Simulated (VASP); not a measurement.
# VCo (Fm-3m) in VASP: single point with PBE

Aim: the single point of VCo with PBE.

Everything below comes from runs of VASP 6.6.1. Logs are shortened: lines on timing, memory, paths and dates and some standing lists are left out, and cuts for length are marked.

### 1 The cell of the first run

Symmetry: Fm-3m, No. 225, cubic system. Conventional cell: a = 4.347 Å, b = 4.347 Å, c = 4.347 Å, α = 90.00°, β = 90.00°, γ = 90.00°. Within 2.9 Å of V (site symmetry m-3m) lie 6 Co at 2.17 Å. Co (site symmetry m-3m) has 6 V at 2.17 Å within 2.9 Å.

### 2 Single point, PBE, collinear spin, ferromagnetic start

INCAR

```
SYSTEM = VCo
  PREC = Accurate
  ENCUT = 600
  EDIFF = 1E-6
  ISMEAR = -1
  SIGMA = 0.05
  LREAL = .FALSE.
  LASPH = .TRUE.
  NELM = 200
  ALGO = Normal
  ISIF = 2
  LWAVE = .FALSE.
  LCHARG = .FALSE.
  ISPIN = 2
  MAGMOM = 2 2
  LORBIT = 11
  LMAXMIX = 4
  GGA = PE
  NBANDS = 22
  GGA_COMPAT = .FALSE.
```

KPOINTS

```
Automatic mesh
0
G
  11 11 11
  0 0 0
```

POSCAR

```
VCo
1.0
    0.0000000000      2.1732971200      2.1732971200
    2.1732971200      0.0000000000      2.1732971200
    2.1732971200      2.1732971200      0.0000000000
V Co
1 1
Direct
    0.0000000000      0.0000000000      0.0000000000
    0.5000000000      0.5000000000      0.5000000000
```

Potentials or basis: VASP PAW PBE potentials, release 64 (V_sv, Co).

Run with:

```console
> cat potpaw_PBE.64/V_sv/POTCAR potpaw_PBE.64/Co/POTCAR > POTCAR
> mpirun -np 1 vasp_std > vasp.out
```

OUTCAR:

```text
SYSTEM = VCo
   PREC = Accurate
   ENCUT = 600
   EDIFF = 1E-6
   ISMEAR = -1
   LREAL = .FALSE.
   LASPH = .TRUE.
   NELM = 200
   ISIF = 2
   ISPIN = 2
   LORBIT = 11
   GGA = PE

 ion  position               nearest neighbor table
   1  0.000  0.000  0.000-   2 2.17   2 2.17   2 2.17   2 2.17   2 2.17   2 2.17
   2  0.500  0.500  0.500-   1 2.17   1 2.17   1 2.17   1 2.17   1 2.17   1 2.17

  LATTYP: Found a face centered cubic cell.
 ALAT       =     4.3465942400

  Lattice vectors:

 A1 = (   0.0000000000,   2.1732971200,   2.1732971200)
 A2 = (   2.1732971200,   0.0000000000,   2.1732971200)
 A3 = (   2.1732971200,   2.1732971200,   0.0000000000)

Analysis of symmetry for initial positions (statically):
=====================================================================
 Subroutine PRICEL returns:
 Original cell was already a primitive cell.

 Routine SETGRP: Setting up the symmetry group for a
 face centered cubic supercell.

 Subroutine GETGRP returns: Found 48 space group operations
 (whereof 48 operations were pure point group operations)
 out of a pool of 48 trial point group operations.

The static configuration has the point symmetry O_h .

Analysis of symmetry for dynamics (positions and initial velocities):
=====================================================================
 Subroutine PRICEL returns:
 Original cell was already a primitive cell.

 Routine SETGRP: Setting up the symmetry group for a
 face centered cubic supercell.

 Subroutine GETGRP returns: Found 48 space group operations
 (whereof 48 operations were pure point group operations)
 out of a pool of 48 trial point group operations.

The dynamic configuration has the point symmetry O_h .

Analysis of structural, dynamic, and magnetic symmetry:
=====================================================================
 Subroutine PRICEL returns:
 Original cell was already a primitive cell.

 Routine SETGRP: Setting up the symmetry group for a
 face centered cubic supercell.

 Subroutine GETGRP returns: Found 48 space group operations
 (whereof 48 operations were pure point group operations)
 out of a pool of 48 trial point group operations.

The overall configuration has the point symmetry O_h .

 Subroutine INISYM returns: Found 48 space group operations
 (whereof 48 operations are pure point group operations),
 and found     1 'primitive' translations

----------------------------------------------------------------------------------------

                                     Primitive cell

  volume of cell :      20.5299

  direct lattice vectors                    reciprocal lattice vectors
     0.000000000  2.173297120  2.173297120    -0.230065183  0.230065183  0.230065183
     2.173297120  0.000000000  2.173297120     0.230065183 -0.230065183  0.230065183
     2.173297120  2.173297120  0.000000000     0.230065183  0.230065183 -0.230065183

  length of vectors
     3.073506262  3.073506262  3.073506262     0.398484586  0.398484586  0.398484586

  position of ions in fractional coordinates (direct lattice)
     0.000000000  0.000000000  0.000000000
     0.500000000  0.500000000  0.500000000

  ion indices of the primitive-cell ions
   primitive index   ion index
                 1           1
                 2           2

----------------------------------------------------------------------------------------

 KPOINTS: Automatic mesh

Automatic generation of k-mesh.
 Grid dimensions read from file:
 generate k-points for:   11   11   11

 Generating k-lattice:

  Cartesian coordinates                     Fractional coordinates (reciprocal lattice)
    -0.020915017  0.020915017  0.020915017     0.090909091  0.000000000  0.000000000
     0.020915017 -0.020915017  0.020915017     0.000000000  0.090909091  0.000000000
     0.020915017  0.020915017 -0.020915017     0.000000000  0.000000000  0.090909091

  Length of vectors
     0.036225871  0.036225871  0.036225871

  Shift w.r.t. Gamma in fractional coordinates (k-lattice)
     0.000000000  0.000000000  0.000000000

 Subroutine IBZKPT returns following result:
 ===========================================

 Found     56 irreducible k-points:

 Following reciprocal coordinates:
            Coordinates               Weight
  0.000000  0.000000  0.000000      1.000000
  0.090909  0.000000  0.000000      8.000000
  0.181818  0.000000  0.000000      8.000000
  0.272727  0.000000  0.000000      8.000000
  0.363636  0.000000  0.000000      8.000000
  0.454545  0.000000  0.000000      8.000000
[... 16 lines left out ...]
 -0.272727  0.181818  0.000000     24.000000
 -0.181818  0.181818  0.000000     12.000000
 [... further k-points ...]
   k-points           NKPTS =     56   k-points in BZ     NKDIM =     56   number of bands    NBANDS=     22
   number of dos      NEDOS =    301   number of ions     NIONS =      2
   total plane-waves  NPLWV =  21952
   dimension x,y,z NGX =    28 NGY =   28 NGZ =   28
   dimension x,y,z NGXF=    56 NGYF=   56 NGZF=   56
   ions per type =               1   1
   NGX,Y,Z   is equivalent  to a cutoff of  15.15, 15.15, 15.15 a.u.
   NGXF,Y,Z  is equivalent  to a cutoff of  30.29, 30.29, 30.29 a.u.
 SYSTEM =  VCo
   PREC   = accura    normal or accurate (medium, high low for compatibility)
   ISTART =      0    job   : 0-new  1-cont  2-samecut
   ICHARG =      2    charge: 1-file 2-atom 10-const
   ISPIN  =      2    spin polarized calculation?
   LNONCOLLINEAR =      F non collinear calculations
   LSORBIT =      F    spin-orbit coupling
   LASPH  =      T    aspherical Exc in radial PAW
   ENCUT  =  600.0 eV  44.10 Ry    6.64 a.u.   6.14  6.14  6.14*2*pi/ulx,y,z
   NELM   =    200;   NELMIN=  2; NELMDL= -5     # of ELM steps
   EDIFF  = 0.1E-05   stopping-criterion for ELM
   LREAL  =      F    real-space projection
   EDIFFG = 0.1E-04   stopping-criterion for IOM
   NSW    =      0    number of steps for IOM
   IBRION =     -1    ionic relax: 0-MD 1-quasi-New 2-CG
   NFREE  =      0    steps in history (QN), initial steepest desc. (CG)
   ISIF   =      2    stress and relaxation
   ISYM   =      2    0-nonsym 1-usesym 2-fastsym
   POTIM  = 0.5000    time-step for ionic-motion
   TEBEG  =    0.0;   TEEND  =   0.0 temperature during run
   PSTRESS=    0.0 pullay stress
   NELECT =      22.0000    total number of electrons
   NUPDOWN=      -1.0000    fix difference up-down
   EMIN   =  10.00;   EMAX   =-10.00  energy-range for DOS
   EFERMI =   0.00;   METHOD = LEGACY
   ISMEAR =    -1;   SIGMA  =   0.05  broadening in eV -4-tet -1-fermi 0-gaus
   EFERMI_NEDOS =   21; number of points for ismear=-14 and -15
   IALGO  =     38    algorithm
   IMIX   =      4    mixing-type and parameters
     AMIX     =   0.40;   BMIX     =  1.00
     AMIX_MAG =   1.60;   BMIX_MAG =  1.00
  volume/ion in A,a.u.               =      10.26        69.27
  Fermi-wavevector in a.u.,A,eV,Ry     =   1.675277  3.165814 38.185471  2.806553
  Thomas-Fermi vector in A             =   2.759925
   LORBIT       =     11    0 simple, 1 ext, 2 COOP (PROOUT), +10 PAW based schemes
   GGA     = PE    functional components
   LHFCALC =     F    Hartree Fock is set to
   AEXX    =    0.0000 exact exchange contribution
   IVDW    =     0    specifies the selected vdW correction
   LEPSILON=     F    determine dielectric tensor
   LRPA    =     F    only Hartree local field effects (RPA)
 spin polarized calculation
  energy-cutoff  :      600.00
  volume of cell :       20.53
 maximum number of plane-waves:       701
 NGX is ok and might be reduce to    28
   NGX = 13   NGY = 13   NGZ = 13

 number of electron      22.0000003 magnetization       0.0011324

 number of electron      22.0000003 magnetization      -0.0000539

 Free energy of the ion-electron system (eV)
  ---------------------------------------------------
  ext. energy  EPLUGINS =         0.00000000
  ---------------------------------------------------
  free energy    TOTEN  =       -14.26092688 eV

  energy without entropy =      -14.24915897  energy(sigma->0) =      -14.25504292

 E-fermi :  13.0672     XC(G=0): -14.0157

 val. band max:       13.0339781176   @ k =  -0.3636   0.2727   0.0000
 cond. band min:      13.0833870522   @ k =  -0.3636   0.3636   0.0000
 fundamental gap:      0.0494089346
 Fermi energy:        13.0671711670

 spin component 1

 k-point     1 :       0.0000    0.0000    0.0000
  band No.  band energies     occupation
      1     -51.3162      1.00000
      2     -25.1138      1.00000
      3     -25.1138      1.00000
      4     -25.1138      1.00000
      5       4.3132      1.00000
      6       8.3285      1.00000
[... 14 lines left out ...]
     21      33.9911      0.00000
     22      33.9911      0.00000
[... 552 lines left out ...]
  band No.  band energies     occupation
      1     -51.2874      1.00000
      2     -25.2804      1.00000
      3     -25.1729      1.00000
      4     -25.1630      1.00000
      5       6.5052      1.00000
      6       8.3353      1.00000
[... 14 lines left out ...]
     21      34.1445      0.00000
     22      34.2266      0.00000

 [... further k-points ...]

 spin component 2

 k-point     1 :       0.0000    0.0000    0.0000
  band No.  band energies     occupation
      1     -51.3163      1.00000
      2     -25.1139      1.00000
      3     -25.1139      1.00000
      4     -25.1139      1.00000
      5       4.3131      1.00000
      6       8.3285      1.00000
[... 14 lines left out ...]
     21      33.9911      0.00000
     22      33.9911      0.00000
[... 552 lines left out ...]
  band No.  band energies     occupation
      1     -51.2875      1.00000
      2     -25.2805      1.00000
      3     -25.1731      1.00000
      4     -25.1631      1.00000
      5       6.5052      1.00000
      6       8.3353      1.00000
[... 14 lines left out ...]
     21      34.1444      0.00000
     22      34.2265      0.00000

 [... further k-points ...]

------------------------ aborting loop because EDIFF is reached ----------------------------------------

  FORCE on cell =-STRESS in cart. coord.  units (eV):
  Direction    XX          YY          ZZ          XY          YZ          ZX
  --------------------------------------------------------------------------------------
  -------------------------------------------------------------------------------------
  Total        8.8059157      8.8059157      8.8059157      0.0000000     -0.0000000     -0.0000000
  in kB      687.2231728    687.2231728    687.2231728      0.0000000     -0.0000000     -0.0000000
  external PRESSURE =     687.2231728 kB  Pullay stress =       0.0000000 kB

 VOLUME and BASIS-vectors are now :
 -----------------------------------------------------------------------------
  energy-cutoff  :      600.00
  volume of cell :       20.53
      direct lattice vectors                 reciprocal lattice vectors
     0.000000000  2.173297120  2.173297120    -0.230065183  0.230065183  0.230065183
     2.173297120  0.000000000  2.173297120     0.230065183 -0.230065183  0.230065183
     2.173297120  2.173297120  0.000000000     0.230065183  0.230065183 -0.230065183

 POSITION                                       TOTAL-FORCE (eV/Angst)
 -----------------------------------------------------------------------------------
      0.00000      0.00000      0.00000        -0.000000     -0.000000      0.000000
      2.17330      2.17330      2.17330         0.000000      0.000000     -0.000000
 -----------------------------------------------------------------------------------
    total drift:                                0.000000      0.000000      0.000000

  FREE ENERGIE OF THE ION-ELECTRON SYSTEM (eV)
  ---------------------------------------------------
  free  energy   TOTEN  =       -14.2609268795 eV

  energy  without entropy=      -14.2491589677  energy(sigma->0) =      -14.25504292

 total charge

# of ion       s       p       d       tot
------------------------------------------
    1        2.397   6.299   3.392  12.088
    2        0.688   0.622   7.662   8.972
--------------------------------------------------
tot          3.086   6.920  11.054  21.060

 magnetization (x)

# of ion       s       p       d       tot
------------------------------------------
    1       -0.000  -0.000  -0.000  -0.000
    2        0.000  -0.000   0.000   0.000
--------------------------------------------------
tot          0.000  -0.000  -0.000  -0.000
```

Wall time 90 s (1 thread of Intel Xeon 8259CL, shared host); peak memory 0.2 GiB.

What came out:

```yaml
Free_energy: -14.2609 eV
Pressure: 68.7 GPa
Band_gap_on_the_k_mesh: zero (filled and empty bands overlap)
Net_moment: 0.00 μB per cell
Valence_electrons_inside_the_program's_atomic_spheres: V 12.09; Co 8.97
```

Caveat: the cell stands under pressure; the moments typed at the start vanished in this run.

The gap in the log of VASP goes by the Fermi energy; the results here count the filled bands.